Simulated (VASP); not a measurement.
Computed with vdW-DF-cx, VASP's PBE PAW potentials (set 64) (plane waves; VASP 6.6.1).

VASP ran on this input.

### INCAR
```
SYSTEM  =  Mg2Si
PREC  =  Accurate; ENCUT  =  520; LREAL  =  .FALSE.
LASPH  =  .TRUE.
EDIFF  =  1E-7; NELM  =  100; ALGO  =  Normal
ISMEAR  =  0; SIGMA  =  0.05
GGA  =  CX; LUSE_VDW  =  .TRUE.; AGGAC  =  0.0
ISIF  =  2
LWAVE  =  .FALSE.; LCHARG  =  .FALSE.
```

File KPOINTS:
```
Regular mesh
0
Gamma
6 6 6
```

**POSCAR**
```
Mg2Si
1
    0.0000000000     3.2354197072     3.2354197072
    3.2354197072     0.0000000000     3.2354197072
    3.2354197072     3.2354197072     0.0000000000
Mg Si
2 1
Direct
  0.2500000000   0.2500000000   0.2500000000
  0.7500000000   0.7500000000   0.7500000000
  0.0000000000   1.0000000000   1.0000000000
```

POTCAR, in this order: Mg Si (PBE.64 set). Program: vasp_std.

What does the run give for the energy per atom (σ→0), pressure, band gap (on the k-mesh)?

* **energy per atom (σ→0)**: -1.724 eV/atom
* **band gap (on the k-mesh)**: 0.24 eV
* **pressure**: -2.92 GPa

File OSZICAR:
```
...
DAV:   7    -0.516666582116E+01    0.49078E-01   -0.38797E-01   320   0.279E+00    0.940E-01
DAV:   8    -0.517051208799E+01   -0.38463E-02   -0.10781E-02   288   0.919E-01    0.212E-01
DAV:   9    -0.517053350288E+01   -0.21415E-04   -0.92135E-05   368   0.759E-02    0.137E-01
DAV:  10    -0.517060325972E+01   -0.69757E-04   -0.14987E-04   272   0.791E-02    0.337E-02
DAV:  11    -0.517059909254E+01    0.41672E-05   -0.83019E-06   336   0.141E-02    0.149E-02
DAV:  12    -0.517059842411E+01    0.66843E-06   -0.11666E-05   272   0.159E-02    0.461E-03
DAV:  13    -0.517059836367E+01    0.60438E-07   -0.54303E-07   304   0.446E-03
   1 F= -.51705984E+01 E0= -.51705971E+01  d E =-.261728E-05
```

The compound is Mg2Si in the antifluorite structure. This cell is one point of a volume scan, at 1.06 of the reference volume.
